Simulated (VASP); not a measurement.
# YSi2 in VASP: a series of runs, part 2 of 2

VASP 6.6.1.

## Step 4: Relaxation of shape and atoms at fixed volume, PBEsol (17.87 Å³/atom)

This run uses another cell than the first one, of 17.87 Å³/atom.

File INCAR:

```
SYSTEM = YSi2
PREC = Accurate
ENCUT = 600
EDIFF = 1E-6
ISMEAR = 0
SIGMA = 0.05
LREAL = .FALSE.
LASPH = .TRUE.
NELM = 100
ALGO = Normal
ISIF = 4
LWAVE = .FALSE.
LCHARG = .FALSE.
GGA = PS
IBRION = 2
NSW = 60
EDIFFG = -0.01
```

File KPOINTS:

```
Automatic mesh
0
G
  10 10 8
  0 0 0
```

File POSCAR:

```
YSi2
1.0
    4.0243160136      0.0000000000      0.0000000000
   -2.0121580068      3.4851599006      0.0000000000
    0.0000000000      0.0000000000      3.8226173559
Y Si
1 2
Direct
    0.0000000000      0.0000000000      0.0000000000
    0.3333333333      0.6666666667      0.5000000000
    0.6666666667      0.3333333333      0.5000000000
```

Launch:

```sh
$ cat potpaw_PBE.64/Y_sv/POTCAR potpaw_PBE.64/Si/POTCAR > POTCAR
$ mpirun -np 1 vasp_std > vasp.out
```

Wall time 32 s (1 thread of Intel Xeon 6975P-C (Granite Rapids), shared host); peak memory 0.24 GiB.

It converged, with:

* Free energy: -20.1375 eV
* Energy gained by relaxing: 0.2 meV/atom
* Ionic steps: 3
* Pressure after relaxing: 4.1 GPa
* Band gap on the k mesh: zero (an odd number of electrons rules out a gap without spin polarisation)

Stress tensor (GPa, compression positive):
```
4.09 0.00 0.00
0.00 4.09 0.00
0.00 0.00 4.17
```

Step by step:
| step | energy change (eV) | largest force (eV/Å) | pressure (GPa) | volume (Å³) |
| --- | --- | --- | --- | --- |
| 1 | 0.0000 | 0.0000 | 4.26 | 53.61 |
| 2 | -0.0004 | 0.0000 | 4.17 | 53.61 |
| 3 | -0.0005 | 0.0000 | 4.12 | 53.61 |

Final structure:
```xyz
3
Lattice="4.0334 0.0000 0.0000 -2.0167 3.4930 0.0000 0.0000 0.0000 3.8055" Properties=species:S:1:pos:R:3 pbc="T T T"
Y     0.0000    0.0000    0.0000
Si    0.0000    2.3287    1.9027
Si    2.0167    1.1643    1.9027
```

Levels at points of the mesh, in eV from the Fermi level:
| k point | band 7 | band 8 | band 9 | band 10 | band 11 | band 12 |
| --- | --- | --- | --- | --- | --- | --- |
| (0.00, 0.00, 0.00) | -3.67 | -1.90 | -1.54 | -1.23 | 1.03 | 1.03 |
| (0.50, 0.00, 0.00) | -4.01 | -2.85 | -2.29 | 1.23 | 1.68 | 2.84 |
| (0.00, 0.00, 0.50) | -2.58 | -2.58 | -1.40 | -1.40 | 0.14 | 0.43 |
| (0.50, 0.00, 0.50) | -4.72 | -3.61 | -3.35 | -0.20 | 3.69 | 3.70 |

Caveat: the PAW data sets were made with another functional, which shifts forces and pressure a little; an odd number of electrons without spin polarisation forces a metal; a magnetic or distorted state may lie lower.

## Step 5: Relaxation of shape and atoms at fixed volume, PBEsol (18.24 Å³/atom)

This run uses another cell than the first one, of 18.24 Å³/atom.

File INCAR:

```
  ALGO = Normal
  EDIFF = 1E-6
  EDIFFG = -0.01
  ENCUT = 600
  GGA = PS
  IBRION = 2
  ISIF = 4
  ISMEAR = 0
  LASPH = True
  LCHARG = False
  LREAL = False
  LWAVE = False
  NELM = 60
  NSW = 60
  PREC = Accurate
  SIGMA = 0.05
```

File KPOINTS:

```
k-points
0
Gamma
  10 10 8
```

File POSCAR:

```
YSi2
1.0
    4.0477778268      0.0000000000      0.0000000000
   -2.0238889134      3.5054784269      0.0000000000
    0.0000000000      0.0000000000      3.8571496541
Y Si
1 2
Direct
    0.0000000000      0.0000000000      0.0000000000
    0.3333333333      0.6666666667      0.5000000000
    0.6666666667      0.3333333333      0.5000000000
```

Potentials or basis: VASP PAW PBE potentials, release 64 (Y_sv, Si).

Launch:

```sh
$ cat potpaw_PBE.64/Y_sv/POTCAR potpaw_PBE.64/Si/POTCAR > POTCAR
$ mpirun -np 1 vasp_std > vasp.out
```

OUTCAR:

```text
EDIFF = 1E-6
   EDIFFG = -0.01
   ENCUT = 600
   GGA = PS
   IBRION = 2
   ISIF = 4
   ISMEAR = 0
   LASPH = True
   LREAL = False
   NELM = 60
   NSW = 60
   PREC = Accurate

 ion  position               nearest neighbor table
   1  0.000  0.000  0.000-   2 3.03   3 3.03   2 3.03   3 3.03   3 3.03   3 3.03   2 3.03   2 3.03
                             3 3.03   3 3.03   2 3.03   2 3.03
   2  0.333  0.667  0.500-   3 2.34   3 2.34   3 2.34   1 3.03   1 3.03   1 3.03   1 3.03   1 3.03
                             1 3.03
   3  0.667  0.333  0.500-   2 2.34   2 2.34   2 2.34   1 3.03   1 3.03   1 3.03   1 3.03   1 3.03
                             1 3.03

  LATTYP: Found a hexagonal cell.
 ALAT       =     4.0477778268
 C/A-ratio  =     0.9529054753

  Lattice vectors:

 A1 = (   4.0477778268,   0.0000000000,   0.0000000000)
 A2 = (  -2.0238889134,   3.5054784269,   0.0000000000)
 A3 = (   0.0000000000,   0.0000000000,   3.8571496541)

Analysis of symmetry for initial positions (statically):
=====================================================================
 Subroutine PRICEL returns:
 Original cell was already a primitive cell.

 Routine SETGRP: Setting up the symmetry group for a
 hexagonal supercell.

 Subroutine GETGRP returns: Found 24 space group operations
 (whereof 24 operations were pure point group operations)
 out of a pool of 24 trial point group operations.

The static configuration has the point symmetry D_6h.

Analysis of symmetry for dynamics (positions and initial velocities):
=====================================================================
 Subroutine PRICEL returns:
 Original cell was already a primitive cell.

 Routine SETGRP: Setting up the symmetry group for a
 hexagonal supercell.

 Subroutine GETGRP returns: Found 24 space group operations
 (whereof 24 operations were pure point group operations)
 out of a pool of 24 trial point group operations.

The dynamic configuration has the point symmetry D_6h.

 Subroutine INISYM returns: Found 24 space group operations
 (whereof 24 operations are pure point group operations),
 and found     1 'primitive' translations

----------------------------------------------------------------------------------------

                                     Primitive cell

  volume of cell :      54.7306

  direct lattice vectors                    reciprocal lattice vectors
     4.047777827  0.000000000  0.000000000     0.247049132  0.142633883  0.000000000
    -2.023888913  3.505478427  0.000000000     0.000000000  0.285267766  0.000000000
     0.000000000  0.000000000  3.857149654     0.000000000  0.000000000  0.259258802

  length of vectors
     4.047777827  4.047777827  3.857149654     0.285267766  0.285267766  0.259258802

  position of ions in fractional coordinates (direct lattice)
     0.000000000  0.000000000  0.000000000
     0.333333333  0.666666667  0.500000000
     0.666666667  0.333333333  0.500000000

  ion indices of the primitive-cell ions
   primitive index   ion index
                 1           1
                 2           2
                 3           3

----------------------------------------------------------------------------------------

[... 62 lines left out ...]
   ICHARG =      2    charge: 1-file 2-atom 10-const
   ISPIN  =      1    spin polarized calculation?
   LNONCOLLINEAR =      F non collinear calculations
   LSORBIT =      F    spin-orbit coupling
   LASPH  =      T    aspherical Exc in radial PAW
   ENCUT  =  600.0 eV  44.10 Ry    6.64 a.u.   8.08  8.08  7.70*2*pi/ulx,y,z
   NELM   =     60;   NELMIN=  2; NELMDL= -5     # of ELM steps
   EDIFF  = 0.1E-05   stopping-criterion for ELM
   LREAL  =      F    real-space projection
   EDIFFG = -.1E-01   stopping-criterion for IOM
   NSW    =     60    number of steps for IOM
   IBRION =      2    ionic relax: 0-MD 1-quasi-New 2-CG
   NFREE  =      1    steps in history (QN), initial steepest desc. (CG)
   ISIF   =      4    stress and relaxation
   ISYM   =      2    0-nonsym 1-usesym 2-fastsym
   POTIM  = 0.5000    time-step for ionic-motion
   TEBEG  =    0.0;   TEEND  =   0.0 temperature during run
   PSTRESS=    0.0 pullay stress
   NELECT =      19.0000    total number of electrons
   NUPDOWN=      -1.0000    fix difference up-down
   EMIN   =  10.00;   EMAX   =-10.00  energy-range for DOS
   EFERMI =   0.00;   METHOD = LEGACY
   ISMEAR =     0;   SIGMA  =   0.05  broadening in eV -4-tet -1-fermi 0-gaus
   EFERMI_NEDOS =   21; number of points for ismear=-14 and -15
   IALGO  =     38    algorithm
   IMIX   =      4    mixing-type and parameters
     AMIX     =   0.40;   BMIX     =  1.00
     AMIX_MAG =   1.60;   BMIX_MAG =  1.00
  volume/ion in A,a.u.               =      18.24       123.11
  Fermi-wavevector in a.u.,A,eV,Ry     =   1.150578  2.174276 18.011782  1.323829
  Thomas-Fermi vector in A             =   2.287241
   LORBIT       =      0    0 simple, 1 ext, 2 COOP (PROOUT), +10 PAW based schemes
   GGA     = PS    functional components
   LHFCALC =     F    Hartree Fock is set to
   AEXX    =    0.0000 exact exchange contribution
   IVDW    =     0    specifies the selected vdW correction
   LEPSILON=     F    determine dielectric tensor
   LRPA    =     F    only Hartree local field effects (RPA)
 conjugate gradient relaxation of ions
 non-spin polarized calculation
 Gauss-broadening in eV      SIGMA  =   0.05
  energy-cutoff  :      600.00
  volume of cell :       54.73
 maximum number of plane-waves:      1844
   NGX = 17   NGY = 17   NGZ = 15

--------------------------------------- Ionic step        1  -------------------------------------------

 number of electron      19.0000001 magnetization

 Free energy of the ion-electron system (eV)
  ---------------------------------------------------
  ext. energy  EPLUGINS =         0.00000000
  ---------------------------------------------------
  free energy    TOTEN  =       -20.15846946 eV

  energy without entropy =      -20.15591052  energy(sigma->0) =      -20.15718999

------------------------ aborting loop because EDIFF is reached ----------------------------------------

  FORCE on cell =-STRESS in cart. coord.  units (eV):
  Direction    XX          YY          ZZ          XY          YZ          ZX
  --------------------------------------------------------------------------------------
  -------------------------------------------------------------------------------------
  Total        0.7596716      0.7596716      0.5894396      0.0000000     -0.0000000     -0.0000000
  in kB       22.2385266     22.2385266     17.2551780      0.0000000     -0.0000000     -0.0000000
  external PRESSURE =      20.5774104 kB  Pullay stress =       0.0000000 kB
[... 61 lines left out ...]
--------------------------------------- Ionic step        3  -------------------------------------------

 number of electron      19.0000001 magnetization

 Free energy of the ion-electron system (eV)
  ---------------------------------------------------
  ext. energy  EPLUGINS =         0.00000000
  ---------------------------------------------------
  free energy    TOTEN  =       -20.15874288 eV

  energy without entropy =      -20.15645933  energy(sigma->0) =      -20.15760110

 E-fermi :   7.3790     XC(G=0): -10.8567

 val. band max:        7.3243316958   @ k =   0.2000   0.1000   0.3750
 cond. band min:       7.3880914191   @ k =   0.3000   0.0000   0.2500
 fundamental gap:      0.0637597233
 Fermi energy:         7.3790430653

 k-point     1 :       0.0000    0.0000    0.0000
  band No.  band energies     occupation
      1     -35.0047      2.00000
      2     -15.0481      2.00000
      3     -15.0481      2.00000
      4     -15.0350      2.00000
      5      -4.8865      2.00000
      6       3.7875      2.00000
      7       3.7875      2.00000
      8       5.4458      2.00000
      9       5.8965      2.00000
     10       6.1170      2.00000
     11       8.4143      0.00000
     12       8.4143      0.00000
     13      10.0411      0.00000
[... 354 lines left out ...]
  band No.  band energies     occupation
      1     -34.9923      2.00000
      2     -15.2295      2.00000
      3     -15.0985      2.00000
      4     -15.0386      2.00000
      5      -2.5228      2.00000
      6      -1.1061      2.00000
      7       2.6799      2.00000
      8       4.9215      2.00000
      9       5.4053      2.00000
     10       7.4090      0.39675
     11       9.3311      0.00000
     12       9.8657      0.00000
     13      10.6182      0.00000

 [... further k-points ...]

------------------------ aborting loop because EDIFF is reached ----------------------------------------

  FORCE on cell =-STRESS in cart. coord.  units (eV):
  Direction    XX          YY          ZZ          XY          YZ          ZX
  --------------------------------------------------------------------------------------
  -------------------------------------------------------------------------------------
  Total        0.6740207      0.6740207      0.6775465      0.0000000      0.0000000      0.0000000
  in kB       19.7311928     19.7311928     19.8344084      0.0000000      0.0000000      0.0000000
  external PRESSURE =      19.7655980 kB  Pullay stress =       0.0000000 kB
[... 18 lines left out ...]
  FREE ENERGIE OF THE ION-ELECTRON SYSTEM (eV)
  ---------------------------------------------------
  free  energy   TOTEN  =       -20.1587428798 eV

  energy  without entropy=      -20.1564593286  energy(sigma->0) =      -20.15760110

 reached required accuracy - stopping structural energy minimisation
```

It took 32 s on 1 thread of Intel Xeon 6975P-C (Granite Rapids), shared host; peak memory 0.23 GiB.

Results:

- Free energy: -20.1587 eV
- Energy gained by relaxing: 0.1 meV/atom
- Ionic steps: 3
- Pressure after relaxing: 2.0 GPa
- Band gap on the k mesh: zero (an odd number of electrons rules out a gap without spin polarisation)

Step by step:
| step | energy change (eV) | largest force (eV/Å) | pressure (GPa) | volume (Å³) |
| --- | --- | --- | --- | --- |
| 1 | 0.0000 | 0.0000 | 2.06 | 54.73 |
| 2 | -0.0002 | 0.0000 | 2.01 | 54.73 |
| 3 | -0.0003 | 0.0000 | 1.98 | 54.73 |

Final structure:
```
Y Si
1.0
     4.05450    0.00000    0.00000
    -2.02725    3.51130    0.00000
     0.00000    0.00000    3.84438
Y Si
1 2
Direct
  0.00000 0.00000 0.00000
  0.33333 0.66667 0.50000
  0.66667 0.33333 0.50000
```

Levels at points of the mesh, in eV from the Fermi level:
| k point | band 7 | band 8 | band 9 | band 10 | band 11 | band 12 |
| --- | --- | --- | --- | --- | --- | --- |
| (0.00, 0.00, 0.00) | -3.59 | -1.93 | -1.48 | -1.26 | 1.04 | 1.04 |
| (0.50, 0.00, 0.00) | -3.97 | -2.78 | -2.28 | 1.18 | 1.66 | 2.83 |
| (0.00, 0.00, 0.50) | -2.54 | -2.54 | -1.33 | -1.33 | 0.02 | 0.47 |
| (0.50, 0.00, 0.50) | -4.64 | -3.53 | -3.31 | -0.24 | 3.63 | 3.64 |

Caveat: the PAW data sets were made with another functional, which shifts forces and pressure a little; an odd number of electrons without spin polarisation forces a metal; a magnetic or distorted state may lie lower.

## Step 6: Summary

| task | cell | cutoff (eV) | gap on the mesh (eV) | pressure (GPa) |
| --- | --- | --- | --- | --- |
| single point | a = 4.075, b = 4.075, c = 3.883 Å, angles 90.0, 90.0, 120.0°, 3 atoms, atomic positions A | 520 | none | 0.3 |
| relaxation of cell and atoms | relaxed from a = 3.841, b = 3.841, c = 4.158 Å, angles 90.0, 90.0, 120.0°, 3 atoms, atomic positions B | 600 | none | 0.0 |
| relaxation of shape and atoms at fixed volume | relaxed from a = 4.024, b = 4.024, c = 3.823 Å, angles 90.0, 90.0, 120.0°, 3 atoms, atomic positions B | 600 | none | 4.1 |
| relaxation of shape and atoms at fixed volume | relaxed from a = 4.048, b = 4.048, c = 3.857 Å, angles 90.0, 90.0, 120.0°, 3 atoms, atomic positions B | 600 | none | 2.0 |

Alike in all rows: level PBEsol; potentials or basis VASP PAW PBE potentials, release 64 (Y_sv, Si); no spin polarisation; k mesh 10 × 10 × 8; smearing gaussian 0.05 eV.

Caveats: the PAW data sets were made with another functional, which shifts forces and pressure a little; an odd number of electrons without spin polarisation forces a metal; a magnetic or distorted state may lie lower.

Absolute energies hang on the potentials; compare differences alone.

The gap in the log of VASP goes by the Fermi energy; the results here count the filled bands.